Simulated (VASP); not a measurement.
# KLaCl2F2 (P-4m2) in VASP: single point with PBEsol

Aim: the single point of KLaCl2F2 with PBEsol.

All numbers are computed with VASP 6.6.1; they aren't measurements. Logs are shortened: lines on timing, memory, paths and dates and some standing lists are left out, and cuts for length are marked.

### Step 1. The cell of the first run

The structure is tetragonal, space group P-4m2 (No. 115). The conventional cell has a = 4.377 Å, b = 4.377 Å, c = 8.435 Å, α = 90.00°, β = 90.00°, γ = 90.00°. K (site symmetry -4m2) has 4 Cl at 2.98 Å within 3.9 Å. Within 3.1 Å of La (site symmetry -4m2) lie 4 F at 2.35 Å and 4 Cl at 3.09 Å. Within 3.1 Å of F (site symmetry 2mm) lie 2 La at 2.35 Å and 1 Cl at 3.05 Å. Cl (site symmetry 2mm) has 2 K at 2.98 Å and 5 F at 3.05 to 3.37 Å and 2 La at 3.09 Å within 3.9 Å.

### Step 2. Single point, PBEsol

INCAR

```
ALGO = Normal
EDIFF = 1E-6
ENCUT = 520
GGA = PS
ISIF = 2
ISMEAR = 0
LASPH = True
LCHARG = False
LREAL = False
LWAVE = False
NBANDS = 33
NELM = 80
PREC = Accurate
SIGMA = 0.01
```

KPOINTS

```
k-points
0
Gamma
  6 6 4
```

POSCAR

```
KLaCl2F2
1.0
    4.3767551810      0.0000000000      0.0000000000
    0.0000000000      4.3767551810      0.0000000000
    0.0000000000      0.0000000000      8.4349943927
K La F Cl
1 1 2 2
Direct
    0.0000000000      0.0000000000      0.0000000000
    0.5000000000      0.5000000000      0.5000000000
    0.5000000000      0.0000000000      0.6020622524
    0.0000000000      0.5000000000      0.3979377476
    0.5000000000      0.0000000000      0.2405872256
    0.0000000000      0.5000000000      0.7594127744
```

Potentials or basis: VASP PAW PBE potentials, release 64 (K_sv, La, F, Cl).

Command:

```console
cat potpaw_PBE.64/K_sv/POTCAR potpaw_PBE.64/La/POTCAR potpaw_PBE.64/F/POTCAR potpaw_PBE.64/Cl/POTCAR > POTCAR
mpirun -np 1 vasp_std > vasp.out
```

OUTCAR:

```text
EDIFF = 1E-6
   ENCUT = 520
   GGA = PS
   ISIF = 2
   ISMEAR = 0
   LASPH = True
   LREAL = False
   NELM = 80
   PREC = Accurate

 ion  position               nearest neighbor table
   1  0.000  0.000  0.000-   5 2.98   6 2.98   6 2.98   5 2.98
   2  0.500  0.500  0.500-   3 2.35   4 2.35   3 2.35   4 2.35   5 3.09   5 3.09   6 3.09   6 3.09

   3  0.500  0.000  0.602-   2 2.35   2 2.35
   4  0.000  0.500  0.398-   2 2.35   2 2.35
   5  0.500  0.000  0.241-   1 2.98   1 2.98   2 3.09   2 3.09
   6  0.000  0.500  0.759-   1 2.98   1 2.98   2 3.09   2 3.09

  LATTYP: Found a simple tetragonal cell.
 ALAT       =     4.3767551810
 C/A-ratio  =     1.9272255458

  Lattice vectors:

 A1 = (   4.3767551810,   0.0000000000,   0.0000000000)
 A2 = (   0.0000000000,   4.3767551810,   0.0000000000)
 A3 = (   0.0000000000,   0.0000000000,   8.4349943927)

Analysis of symmetry for initial positions (statically):
=====================================================================
 Subroutine PRICEL returns:
 Original cell was already a primitive cell.

 Routine SETGRP: Setting up the symmetry group for a
 simple tetragonal supercell.

 Subroutine GETGRP returns: Found  8 space group operations
 (whereof  8 operations were pure point group operations)
 out of a pool of 16 trial point group operations.

The static configuration has the point symmetry D_2d.

Analysis of symmetry for dynamics (positions and initial velocities):
=====================================================================
 Subroutine PRICEL returns:
 Original cell was already a primitive cell.

 Routine SETGRP: Setting up the symmetry group for a
 simple tetragonal supercell.

 Subroutine GETGRP returns: Found  8 space group operations
 (whereof  8 operations were pure point group operations)
 out of a pool of 16 trial point group operations.

The dynamic configuration has the point symmetry D_2d.

 Subroutine INISYM returns: Found  8 space group operations
 (whereof  8 operations are pure point group operations),
 and found     1 'primitive' translations

----------------------------------------------------------------------------------------

                                     Primitive cell

  volume of cell :     161.5806

  direct lattice vectors                    reciprocal lattice vectors
     4.376755181  0.000000000  0.000000000     0.228479766  0.000000000  0.000000000
     0.000000000  4.376755181  0.000000000     0.000000000  0.228479766  0.000000000
     0.000000000  0.000000000  8.434994393     0.000000000  0.000000000  0.118553724

  length of vectors
     4.376755181  4.376755181  8.434994393     0.228479766  0.228479766  0.118553724

  position of ions in fractional coordinates (direct lattice)
     0.000000000  0.000000000  0.000000000
     0.500000000  0.500000000  0.500000000
     0.500000000  0.000000000  0.602062252
     0.000000000  0.500000000  0.397937748
     0.500000000  0.000000000  0.240587226
     0.000000000  0.500000000  0.759412774

  ion indices of the primitive-cell ions
   primitive index   ion index
                 1           1
                 2           2
                 3           3
                 4           4
                 5           5
                 6           6

----------------------------------------------------------------------------------------

 KPOINTS: k-points

Automatic generation of k-mesh.
 Grid dimensions read from file:
 generate k-points for:    6    6    4

 Generating k-lattice:

  Cartesian coordinates                     Fractional coordinates (reciprocal lattice)
     0.038079961  0.000000000  0.000000000     0.166666667  0.000000000  0.000000000
     0.000000000  0.038079961  0.000000000     0.000000000  0.166666667  0.000000000
     0.000000000  0.000000000  0.029638431     0.000000000  0.000000000  0.250000000

  Length of vectors
     0.038079961  0.038079961  0.029638431

  Shift w.r.t. Gamma in fractional coordinates (k-lattice)
     0.000000000  0.000000000  0.000000000

 Subroutine IBZKPT returns following result:
 ===========================================

 Found     30 irreducible k-points:

 Following reciprocal coordinates:
            Coordinates               Weight
  0.000000  0.000000  0.000000      1.000000
  0.166667  0.000000  0.000000      4.000000
  0.333333  0.000000  0.000000      4.000000
  0.500000  0.000000  0.000000      2.000000
  0.166667  0.166667  0.000000      4.000000
  0.333333  0.166667  0.000000      8.000000
[... 16 lines left out ...]
  0.333333  0.000000  0.500000      4.000000
  0.500000  0.000000  0.500000      2.000000
 [... further k-points ...]
   k-points           NKPTS =     30   k-points in BZ     NKDIM =     30   number of bands    NBANDS=     33
   number of dos      NEDOS =    301   number of ions     NIONS =      6
   total plane-waves  NPLWV =  82944
   dimension x,y,z NGX =    36 NGY =   36 NGZ =   64
   dimension x,y,z NGXF=    72 NGYF=   72 NGZF=  128
   ions per type =               1   1   2   2
   NGX,Y,Z   is equivalent  to a cutoff of  13.67, 13.67, 12.61 a.u.
   NGXF,Y,Z  is equivalent  to a cutoff of  27.35, 27.35, 25.23 a.u.
 SYSTEM =  unknown system
   PREC   = accura    normal or accurate (medium, high low for compatibility)
   ISTART =      0    job   : 0-new  1-cont  2-samecut
   ICHARG =      2    charge: 1-file 2-atom 10-const
   ISPIN  =      1    spin polarized calculation?
   LNONCOLLINEAR =      F non collinear calculations
   LSORBIT =      F    spin-orbit coupling
   LASPH  =      T    aspherical Exc in radial PAW
   ENCUT  =  520.0 eV  38.22 Ry    6.18 a.u.   8.14  8.14 15.68*2*pi/ulx,y,z
   NELM   =     80;   NELMIN=  2; NELMDL= -5     # of ELM steps
   EDIFF  = 0.1E-05   stopping-criterion for ELM
   LREAL  =      F    real-space projection
   EDIFFG = 0.1E-04   stopping-criterion for IOM
   NSW    =      0    number of steps for IOM
   IBRION =     -1    ionic relax: 0-MD 1-quasi-New 2-CG
   NFREE  =      0    steps in history (QN), initial steepest desc. (CG)
   ISIF   =      2    stress and relaxation
   ISYM   =      2    0-nonsym 1-usesym 2-fastsym
   POTIM  = 0.5000    time-step for ionic-motion
   TEBEG  =    0.0;   TEEND  =   0.0 temperature during run
   PSTRESS=    0.0 pullay stress
   NELECT =      48.0000    total number of electrons
   NUPDOWN=      -1.0000    fix difference up-down
   EMIN   =  10.00;   EMAX   =-10.00  energy-range for DOS
   EFERMI =   0.00;   METHOD = LEGACY
   ISMEAR =     0;   SIGMA  =   0.01  broadening in eV -4-tet -1-fermi 0-gaus
   EFERMI_NEDOS =   21; number of points for ismear=-14 and -15
   IALGO  =     38    algorithm
   IMIX   =      4    mixing-type and parameters
     AMIX     =   0.40;   BMIX     =  1.00
     AMIX_MAG =   1.60;   BMIX_MAG =  1.00
  volume/ion in A,a.u.               =      26.93       181.73
  Fermi-wavevector in a.u.,A,eV,Ry     =   1.092342  2.064228 16.234635  1.193212
  Thomas-Fermi vector in A             =   2.228606
   LORBIT       =      0    0 simple, 1 ext, 2 COOP (PROOUT), +10 PAW based schemes
   GGA     = PS    functional components
   LHFCALC =     F    Hartree Fock is set to
   AEXX    =    0.0000 exact exchange contribution
   IVDW    =     0    specifies the selected vdW correction
   LEPSILON=     F    determine dielectric tensor
   LRPA    =     F    only Hartree local field effects (RPA)
 non-spin polarized calculation
 Gauss-broadening in eV      SIGMA  =   0.01
  energy-cutoff  :      520.00
  volume of cell :      161.58
 maximum number of plane-waves:      4392
 NGX is ok and might be reduce to    36
   NGX = 17   NGY = 17   NGZ = 31

 number of electron      47.9999971 magnetization

 Free energy of the ion-electron system (eV)
  ---------------------------------------------------
  ext. energy  EPLUGINS =         0.00000000
  ---------------------------------------------------
  free energy    TOTEN  =       -32.15929574 eV

  energy without entropy =      -32.15929574  energy(sigma->0) =      -32.15929574

 E-fermi :  -0.6989     XC(G=0):  -7.8320

 val. band max:       -0.8332149405   @ k =   0.0000   0.0000   0.0000
 cond. band min:       4.2510412393   @ k =   0.0000   0.0000   0.0000
 fundamental gap:      5.0842561799
 Fermi energy:        -0.6988659439

 k-point     1 :       0.0000    0.0000    0.0000
  band No.  band energies     occupation
      1     -30.6166      2.00000
      2     -27.9712      2.00000
      3     -21.5241      2.00000
      4     -21.2108      2.00000
      5     -14.4077      2.00000
      6     -14.4077      2.00000
[... 25 lines left out ...]
     32       4.6155      0.00000
     33       5.5709      0.00000

 k-point     2 :       0.1667    0.0000    0.0000
  band No.  band energies     occupation
      1     -30.6056      2.00000
      2     -27.9701      2.00000
      3     -21.5529      2.00000
      4     -21.2713      2.00000
      5     -14.5092      2.00000
      6     -14.4013      2.00000
[... 25 lines left out ...]
     32       4.8876      0.00000
     33       5.7010      0.00000

 k-point     3 :       0.3333    0.0000    0.0000
  band No.  band energies     occupation
      1     -30.5833      2.00000
      2     -27.9679      2.00000
      3     -21.6482      2.00000
      4     -21.3472      2.00000
      5     -14.4357      2.00000
      6     -14.3886      2.00000
[... 25 lines left out ...]
     32       5.3387      0.00000
     33       5.9523      0.00000

 k-point     4 :       0.5000    0.0000    0.0000
  band No.  band energies     occupation
      1     -30.5721      2.00000
      2     -27.9668      2.00000
      3     -21.7106      2.00000
      4     -21.3669      2.00000
      5     -14.3822      2.00000
      6     -14.3404      2.00000
[... 673 lines left out ...]
     32       5.2700      0.00000
     33       5.5143      0.00000

 k-point    23 :       0.3333    0.0000    0.5000
  band No.  band energies     occupation
      1     -30.5834      2.00000
      2     -27.9679      2.00000
      3     -21.6484      2.00000
      4     -21.3473      2.00000
      5     -14.4319      2.00000
      6     -14.3886      2.00000
[... 25 lines left out ...]
     32       5.4260      0.00000
     33       5.9366      0.00000

 k-point    24 :       0.5000    0.0000    0.5000
  band No.  band energies     occupation
      1     -30.5721      2.00000
      2     -27.9668      2.00000
      3     -21.7105      2.00000
      4     -21.3668      2.00000
      5     -14.3822      2.00000
      6     -14.3413      2.00000
[... 25 lines left out ...]
     32       5.4968      0.00000
     33       6.0809      0.00000

 [... further k-points ...]
[... 5 lines left out ...]
  --------------------------------------------------------------------------------------
  -------------------------------------------------------------------------------------
  Total       -2.0106328     -2.0106328     -1.8240717      0.0000000      0.0000000      0.0000000
  in kB      -19.9367351    -19.9367351    -18.0868603      0.0000000      0.0000000      0.0000000
  external PRESSURE =     -19.3201101 kB  Pullay stress =       0.0000000 kB

 VOLUME and BASIS-vectors are now :
 -----------------------------------------------------------------------------
  energy-cutoff  :      520.00
  volume of cell :      161.58
      direct lattice vectors                 reciprocal lattice vectors
     4.376755181  0.000000000  0.000000000     0.228479766  0.000000000  0.000000000
     0.000000000  4.376755181  0.000000000     0.000000000  0.228479766  0.000000000
     0.000000000  0.000000000  8.434994393     0.000000000  0.000000000  0.118553724

 POSITION                                       TOTAL-FORCE (eV/Angst)
 -----------------------------------------------------------------------------------
      0.00000      0.00000      0.00000        -0.000000      0.000000      0.000000
      2.18838      2.18838      4.21750        -0.000000     -0.000000      0.000000
      2.18838      0.00000      5.07839        -0.000000      0.000000     -0.152763
      0.00000      2.18838      3.35660        -0.000000      0.000000      0.152763
      2.18838      0.00000      2.02935         0.000000      0.000000      0.137391
      0.00000      2.18838      6.40564         0.000000      0.000000     -0.137391
 -----------------------------------------------------------------------------------
    total drift:                                0.000000     -0.000000      0.000000

  FREE ENERGIE OF THE ION-ELECTRON SYSTEM (eV)
  ---------------------------------------------------
  free  energy   TOTEN  =       -32.1592957387 eV

  energy  without entropy=      -32.1592957387  energy(sigma->0) =      -32.15929574
```

Wall time 94 s (1 thread of Intel Xeon 6975P-C (Granite Rapids), shared host); peak memory 0.39 GiB.

Results:

| Quantity | Value |
| --- | --- |
| Free energy | -32.1593 eV |
| Pressure | -1.9 GPa |
| Largest force | 0.153 eV/Å |
| Band gap on the k mesh | 5.08 eV, direct |

Forces on the atoms (eV/Å):
```
K    0.000  0.000  0.000
La   0.000  0.000  0.000
F    0.000  0.000 -0.153
F    0.000  0.000  0.153
Cl   0.000  0.000  0.137
Cl   0.000  0.000 -0.137
```

Stress tensor (GPa, compression positive):
```
-1.99  0.00  0.00
 0.00 -1.99  0.00
 0.00  0.00 -1.81
```

Caveat: the PAW data sets were made with another functional, which shifts forces and pressure a little; spin-orbit coupling is left out, which moves the levels of the heavy elements. A k mesh can miss the band edges.
